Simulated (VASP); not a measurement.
OSZICAR of a VASP run on BeO (wurtzite):

File OSZICAR:
```
       N       E                     dE             d eps       ncg     rms          rms(c)
DAV:   1     0.528061866701E+02    0.52806E+02   -0.90205E+03   880   0.128E+03
DAV:   2    -0.310275162572E+02   -0.83834E+02   -0.78741E+02  1108   0.256E+02
DAV:   3    -0.338241724594E+02   -0.27967E+01   -0.27878E+01  1132   0.500E+01
DAV:   4    -0.338367412050E+02   -0.12569E-01   -0.12566E-01  1028   0.381E+00
DAV:   5    -0.338368153674E+02   -0.74162E-04   -0.74160E-04  1104   0.288E-01    0.905E+00
DAV:   6    -0.315852833693E+02    0.22515E+01   -0.73076E+00   992   0.245E+01    0.291E+00
DAV:   7    -0.315028571984E+02    0.82426E-01   -0.14562E-01  1012   0.366E+00    0.182E+00
DAV:   8    -0.314600298304E+02    0.42827E-01   -0.51455E-02   936   0.245E+00    0.281E-01
DAV:   9    -0.314587795935E+02    0.12502E-02   -0.46681E-03  1104   0.672E-01    0.576E-02
DAV:  10    -0.314588288057E+02   -0.49212E-04   -0.87495E-05  1036   0.948E-02    0.104E-02
DAV:  11    -0.314588282316E+02    0.57406E-06   -0.28978E-06  1112   0.165E-02    0.403E-03
DAV:  12    -0.314588281380E+02    0.93587E-07   -0.11951E-06  1016   0.981E-03    0.535E-04
DAV:  13    -0.314588281155E+02    0.22501E-07   -0.17465E-08   632   0.138E-03
   1 F= -.31458828E+02 E0= -.31458828E+02  d E =-.314588E+02
       N       E                     dE             d eps       ncg     rms          rms(c)
DAV:   1    -0.314588571245E+02   -0.28987E-04   -0.34034E-03   872   0.591E-01    0.197E-02
DAV:   2    -0.314588543473E+02    0.27773E-05   -0.38045E-05  1128   0.639E-02    0.114E-02
DAV:   3    -0.314588511373E+02    0.32099E-05   -0.38269E-06  1084   0.209E-02    0.140E-03
DAV:   4    -0.314588511319E+02    0.54406E-08   -0.32728E-07   972   0.567E-03
   2 F= -.31458851E+02 E0= -.31458851E+02  d E =-.230164E-04
```

Question: Which electronic solver shows in the log?

Answer: It is blocked Davidson (ALGO = Normal, or the opening steps of other solvers). The INCAR had ALGO = Normal.

Question: Can the final energy be trusted as converged?

Answer: Self-consistency was reached. It stopped with EDIFF = 1E-7, NELM = 100, NSW = 30 and EDIFFG = -0.01 after 2 ionic steps (LDA (Ceperley-Alder, Perdew-Zunger), plane waves, VASP's LDA PAW potentials (set 64)).

The compound is BeO in the wurtzite structure. This run relaxes the atoms and the cell's shape at fixed volume (ISIF = 4). Symmetry was kept, so distortions that lower it aren't found.
